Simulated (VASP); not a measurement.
# H13O6F in VASP: notebook

H13O6F is run at these levels: r2SCAN+D3(BJ); tasks: single point, molecular dynamics.

All numbers are computed with VASP 6.6.1; they aren't measurements. Logs are shortened: lines on timing, memory, paths and dates and some standing lists are left out, and cuts for length are marked.

## (1) The cell of the first run

The cell holds a disordered packing, 20 atoms: a = 5.981 Å, b = 5.981 Å, c = 5.981 Å, α = 90.00°, β = 90.00°, γ = 90.00°.

## (2) Single point, r2SCAN+D3(BJ)

The input, POSCAR:

```
H13O6F
1.0
    5.9814240000      0.0000000000      0.0000000000
    0.0000000000      5.9814240000      0.0000000000
    0.0000000000      0.0000000000      5.9814240000
O H F
6 13 1
Direct
    0.2628805448      0.0334034170      0.5947580376
    0.5395036366      0.6973088683      0.6953360939
   -0.1013805408      0.6583382151      0.9669102207
    0.4581016159      0.3209603599     -0.0114855593
    0.2939935373      0.9147152919      0.1481921362
    0.8364730539      1.1403304631      1.1515986829
    0.3378961264      0.1659471056      0.6383262581
    0.2849823052      0.0181060564      0.4291954558
    0.4645214919      0.8391981575      0.6566830908
    0.5823529648      0.6292314339      0.5556870738
   -0.2159853573      0.6741705654      0.8465208285
   -0.0523955500      0.5063175592      0.9877915359
    0.4569814813      0.4241799277      0.1155577668
    0.4782640388      0.4235947828     -0.1308551275
    0.3544139322      1.0458546326      0.0694483454
    0.1812779031      0.8536094415      0.0505063677
    0.7188589206      1.1835475967      1.0494992497
    0.8745241936      0.9939773539      1.1049375533
    0.7740631662      0.2684644994      0.3383475239
    0.6745383708      0.3580585493      0.4399955596
```

The input, INCAR.step1:

```
PREC = Accurate
ENCUT = 520
ISMEAR = -1
SIGMA = 0.05
LREAL = Auto
LASPH = True
NELM = 80
NBANDS = 44
GGA = PE
ALGO = Normal
EDIFF = 1E-4
LWAVE = True
LCHARG = False
```

The input, INCAR.step2:

```
PREC = Accurate
ENCUT = 520
EDIFF = 1E-6
ISMEAR = -1
SIGMA = 0.05
LREAL = Auto
LASPH = True
NELM = 80
ALGO = Normal
ISIF = 2
LWAVE = False
LCHARG = False
METAGGA = R2SCAN
LMIXTAU = True
IVDW = 12
VDW_S6 = 1.0
VDW_S8 = 0.78981345
VDW_A1 = 0.49484001
VDW_A2 = 5.73083694
NBANDS = 44
ISTART = 1
```

The input, KPOINTS:

```
Automatic mesh
0
Gamma
  1 1 1
```

Potentials or basis: VASP PAW PBE potentials, release 64 (O, H, F).

Started as:

```sh
> cat potpaw_PBE.64/O/POTCAR potpaw_PBE.64/H/POTCAR potpaw_PBE.64/F/POTCAR > POTCAR
> cp INCAR.step1 INCAR
> mpirun -np 1 vasp_gam > vasp.out
> cp INCAR.step2 INCAR
> mpirun -np 1 vasp_gam > vasp.out
```

OUTCAR:

```text
PREC = Accurate
   ENCUT = 520
   EDIFF = 1E-6
   ISMEAR = -1
   LREAL = Auto
   LASPH = True
   NELM = 80
   ISIF = 2
   METAGGA = R2SCAN
   IVDW = 12
   ISTART = 1
 IVDW          = 12

 ion  position               nearest neighbor table
   1  0.263  0.033  0.595-   7 0.95   8 1.00
   2  0.540  0.697  0.695-  10 0.96   9 0.99
   3  0.899  0.658  0.967-  12 0.96  11 1.00
   4  0.458  0.321  0.989-  14 0.95  13 0.98
   5  0.294  0.915  0.148-  16 0.96  15 0.98
   6  0.836  0.140  0.152-  18 0.95  17 0.97  19 1.41
   7  0.338  0.166  0.638-   1 0.95
   8  0.285  0.018  0.429-   1 1.00
   9  0.465  0.839  0.657-   2 0.99
  10  0.582  0.629  0.556-   2 0.96
  11  0.784  0.674  0.847-   3 1.00
  12  0.948  0.506  0.988-   3 0.96
  13  0.457  0.424  0.116-   4 0.98
  14  0.478  0.424  0.869-   4 0.95
  15  0.354  0.046  0.069-   5 0.98
  16  0.181  0.854  0.051-   5 0.96
  17  0.719  0.184  0.049-   6 0.97
  18  0.875  0.994  0.105-   6 0.95
  19  0.774  0.268  0.338-  20 1.01   6 1.41
  20  0.675  0.358  0.440-  19 1.01

  LATTYP: Found a simple cubic cell.
 ALAT       =     5.9814240000

  Lattice vectors:

 A1 = (   5.9814240000,   0.0000000000,   0.0000000000)
 A2 = (   0.0000000000,   5.9814240000,   0.0000000000)
 A3 = (   0.0000000000,   0.0000000000,   5.9814240000)

Analysis of symmetry for initial positions (statically):
=====================================================================
 Subroutine PRICEL returns:
 Original cell was already a primitive cell.

 Routine SETGRP: Setting up the symmetry group for a
 simple cubic supercell.

 Subroutine GETGRP returns: Found  1 space group operations
 (whereof  1 operations were pure point group operations)
 out of a pool of 48 trial point group operations.

The static configuration has the point symmetry C_1 .

Analysis of symmetry for dynamics (positions and initial velocities):
=====================================================================
 Subroutine PRICEL returns:
 Original cell was already a primitive cell.

 Routine SETGRP: Setting up the symmetry group for a
 simple cubic supercell.

 Subroutine GETGRP returns: Found  1 space group operations
 (whereof  1 operations were pure point group operations)
 out of a pool of 48 trial point group operations.

The dynamic configuration has the point symmetry C_1 .

 Subroutine INISYM returns: Found  1 space group operations
 (whereof  1 operations are pure point group operations),
 and found     1 'primitive' translations

----------------------------------------------------------------------------------------

                                     Primitive cell

  volume of cell :     214.0000

  direct lattice vectors                    reciprocal lattice vectors
     5.981424000  0.000000000  0.000000000     0.167184269  0.000000000  0.000000000
     0.000000000  5.981424000  0.000000000     0.000000000  0.167184269  0.000000000
     0.000000000  0.000000000  5.981424000     0.000000000  0.000000000  0.167184269

  length of vectors
     5.981424000  5.981424000  5.981424000     0.167184269  0.167184269  0.167184269

  position of ions in fractional coordinates (direct lattice)
     0.262880545  0.033403417  0.594758038
     0.539503637  0.697308868  0.695336094
     0.898619459  0.658338215  0.966910221
     0.458101616  0.320960360  0.988514441
     0.293993537  0.914715292  0.148192136
     0.836473054  0.140330463  0.151598683
[... 12 lines left out ...]
     0.774063166  0.268464499  0.338347524
     0.674538371  0.358058549  0.439995560

  ion indices of the primitive-cell ions
   primitive index   ion index
                 1           1
                 2           2
                 3           3
                 4           4
                 5           5
                 6           6
[... 12 lines left out ...]
                19          19
                20          20

----------------------------------------------------------------------------------------

 KPOINTS: Automatic mesh

Automatic generation of k-mesh.
 Grid dimensions read from file:
 generate k-points for:    1    1    1

 Generating k-lattice:

  Cartesian coordinates                     Fractional coordinates (reciprocal lattice)
     0.167184269  0.000000000  0.000000000     1.000000000  0.000000000  0.000000000
     0.000000000  0.167184269  0.000000000     0.000000000  1.000000000  0.000000000
     0.000000000  0.000000000  0.167184269     0.000000000  0.000000000  1.000000000

  Length of vectors
     0.167184269  0.167184269  0.167184269

  Shift w.r.t. Gamma in fractional coordinates (k-lattice)
     0.000000000  0.000000000  0.000000000

 Subroutine IBZKPT returns following result:
 ===========================================

 Found      1 irreducible k-points:

 Following reciprocal coordinates:
            Coordinates               Weight
  0.000000  0.000000  0.000000      1.000000
   k-points           NKPTS =      1   k-points in BZ     NKDIM =      1   number of bands    NBANDS=     44
   number of dos      NEDOS =    301   number of ions     NIONS =     20
   total plane-waves  NPLWV = 110592
   dimension x,y,z NGX =    48 NGY =   48 NGZ =   48
   dimension x,y,z NGXF=    96 NGYF=   96 NGZF=   96
   ions per type =               6  13   1
   NGX,Y,Z   is equivalent  to a cutoff of  13.34, 13.34, 13.34 a.u.
   NGXF,Y,Z  is equivalent  to a cutoff of  26.68, 26.68, 26.68 a.u.
 SYSTEM =  unknown system
   PREC   = accura    normal or accurate (medium, high low for compatibility)
   ISTART =      1    job   : 0-new  1-cont  2-samecut
   ICHARG =      0    charge: 1-file 2-atom 10-const
   ISPIN  =      1    spin polarized calculation?
   LNONCOLLINEAR =      F non collinear calculations
   LSORBIT =      F    spin-orbit coupling
   LASPH  =      T    aspherical Exc in radial PAW
   ENCUT  =  520.0 eV  38.22 Ry    6.18 a.u.  11.12 11.12 11.12*2*pi/ulx,y,z
   NELM   =     80;   NELMIN=  2; NELMDL=  0     # of ELM steps
   EDIFF  = 0.1E-05   stopping-criterion for ELM
   LREAL  =      T    real-space projection
   EDIFFG = 0.1E-04   stopping-criterion for IOM
   NSW    =      0    number of steps for IOM
   IBRION =     -1    ionic relax: 0-MD 1-quasi-New 2-CG
   NFREE  =      0    steps in history (QN), initial steepest desc. (CG)
   ISIF   =      2    stress and relaxation
   ISYM   =      2    0-nonsym 1-usesym 2-fastsym
   POTIM  = 0.5000    time-step for ionic-motion
   TEBEG  =    0.0;   TEEND  =   0.0 temperature during run
   PSTRESS=    0.0 pullay stress
   NELECT =      56.0000    total number of electrons
   NUPDOWN=      -1.0000    fix difference up-down
   EMIN   =  10.00;   EMAX   =-10.00  energy-range for DOS
   EFERMI =   0.00;   METHOD = LEGACY
   ISMEAR =    -1;   SIGMA  =   0.05  broadening in eV -4-tet -1-fermi 0-gaus
   EFERMI_NEDOS =   21; number of points for ismear=-14 and -15
   IALGO  =     38    algorithm
   IMIX   =      4    mixing-type and parameters
     AMIX     =   0.40;   BMIX     =  1.00
     AMIX_MAG =   1.60;   BMIX_MAG =  1.00
  volume/ion in A,a.u.               =      10.70        72.21
  Fermi-wavevector in a.u.,A,eV,Ry     =   1.047128  1.978784 14.918463  1.096476
  Thomas-Fermi vector in A             =   2.181995
   LORBIT       =      0    0 simple, 1 ext, 2 COOP (PROOUT), +10 PAW based schemes
   METAGGA = R2SCAN    functional components
   LHFCALC =     F    Hartree Fock is set to
   AEXX    =    0.0000 exact exchange contribution
   IVDW    =    12    specifies the selected vdW correction
   LEPSILON=     F    determine dielectric tensor
   LRPA    =     F    only Hartree local field effects (RPA)
 non-spin polarized calculation
  energy-cutoff  :      520.00
  volume of cell :      214.00
 maximum number of plane-waves:      2872
 NGX is ok and might be reduce to    48
   NGX = 23   NGY = 23   NGZ = 23

 number of electron      55.9999998 magnetization

 Free energy of the ion-electron system (eV)
  ---------------------------------------------------
  ext. energy  EPLUGINS =         0.00000000
  ---------------------------------------------------
  free energy    TOTEN  =      -104.11936268 eV

  energy without entropy =     -104.11936268  energy(sigma->0) =     -104.11936268

 E-fermi :  -3.1982     XC(G=0):  -6.7949

 val. band max:       -4.5377376133   @ k =   0.0000   0.0000   0.0000
 cond. band min:       1.0723265910   @ k =   0.0000   0.0000   0.0000
 fundamental gap:      5.6100642044
 Fermi energy:        -3.1981566572

 k-point     1 :       0.0000    0.0000    0.0000
  band No.  band energies     occupation
      1     -27.7816      2.00000
      2     -25.0020      2.00000
      3     -24.6102      2.00000
      4     -23.9503      2.00000
      5     -23.5881      2.00000
      6     -23.4130      2.00000
[... 32 lines left out ...]
     39       7.8646      0.00000
     40       8.1555      0.00000
 [bands above 40 left out]

------------------------ aborting loop because EDIFF is reached ----------------------------------------

 Edisp (eV)   -0.30454

 E8    (eV) :    -0.0434

  FORCE on cell =-STRESS in cart. coord.  units (eV):
  Direction    XX          YY          ZZ          XY          YZ          ZX
  --------------------------------------------------------------------------------------
  -------------------------------------------------------------------------------------
  Total      -0.09241     0.31415    -0.08340    -0.53376    -0.20573    -0.03187
  in kB      -0.69189     2.35195    -0.62441    -3.99615    -1.54026    -0.23862
  external pressure =        0.35 kB  Pullay stress =        0.00 kB

 VOLUME and BASIS-vectors are now :
 -----------------------------------------------------------------------------
  energy-cutoff  :      520.00
  volume of cell :      214.00
      direct lattice vectors                 reciprocal lattice vectors
     5.981424000  0.000000000  0.000000000     0.167184269  0.000000000  0.000000000
     0.000000000  5.981424000  0.000000000     0.000000000  0.167184269  0.000000000
     0.000000000  0.000000000  5.981424000     0.000000000  0.000000000  0.167184269

 POSITION                                       TOTAL-FORCE (eV/Angst)
 -----------------------------------------------------------------------------------
      1.57240      0.19980      3.55750         0.039364     -0.676905     -1.232953
      3.22700      4.17090      4.15910         0.331818     -0.094464      0.139209
      5.37502      3.93780      5.78350         0.022938      0.732672     -0.100620
      2.74010      1.91980      5.91272        -0.019838     -0.066331      1.193277
      1.75850      5.47130      0.88640         0.554862      0.371555     -0.042244
      5.00330      0.83938      0.90678         0.163769      0.943344     -0.228342
[... 12 lines left out ...]
      4.63000      1.60580      2.02380        -0.498566     -0.175140      0.341317
      4.03470      2.14170      2.63180         0.224754      0.006466     -0.011684
 -----------------------------------------------------------------------------------
    total drift:                                0.002952      0.002192     -0.000004

  FREE ENERGIE OF THE ION-ELECTRON SYSTEM (eV)
  ---------------------------------------------------
  free  energy   TOTEN  =      -104.4239032220 eV

  energy  without entropy=     -104.4239032220  energy(sigma->0) =     -104.42390322
```

Wall time 71 s (1 thread of Intel Xeon Platinum 8488C (Sapphire Rapids), shared host); peak memory 0.33 GiB.

What came out:

* Free energy: -104.4239 eV
* Pressure: 0.0 GPa
* Largest force: 1.678 eV/Å
* Dispersion energy per atom: -0.015 eV

Forces on the atoms (eV/Å):
```
O    0.039 -0.677 -1.233
O    0.332 -0.094  0.139
O    0.023  0.733 -0.101
O   -0.020 -0.066  1.193
O    0.555  0.372 -0.042
O    0.164  0.943 -0.228
H    0.338  0.891  0.096
H   -0.456  0.000  0.943
H   -0.468 -0.162  0.190
H    0.143 -0.188 -0.237
H    0.396 -0.406  0.525
H   -0.241  0.046 -0.300
H   -0.022 -0.483 -0.090
H    0.084  1.028 -1.323
H   -0.336 -0.486  0.181
H   -0.204 -0.301 -0.115
H   -0.609  0.402 -0.183
H    0.555 -1.382  0.256
H   -0.499 -0.175  0.341
F    0.225  0.006 -0.012
```

Stress tensor (GPa, compression positive):
```
-0.07 -0.40 -0.02
-0.40  0.24 -0.15
-0.02 -0.15 -0.06
```

Levels at points of the mesh, in eV from the Fermi level:
| k point | band 24 | band 25 | band 26 | band 27 | band 28 | band 29 | band 30 | band 31 | band 32 | band 33 |
| --- | --- | --- | --- | --- | --- | --- | --- | --- | --- | --- |
| (0.00, 0.00, 0.00) | -2.38 | -1.77 | -1.59 | -1.37 | -1.34 | 4.27 | 7.80 | 8.35 | 8.48 | 8.73 |

Caveat: the k points lie up to 1.05 Å⁻¹ apart; the atoms stand as in a frame of molecular dynamics; the PAW data sets were made with another functional, which shifts forces and pressure a little.

(Continued in part 2 of 2.)
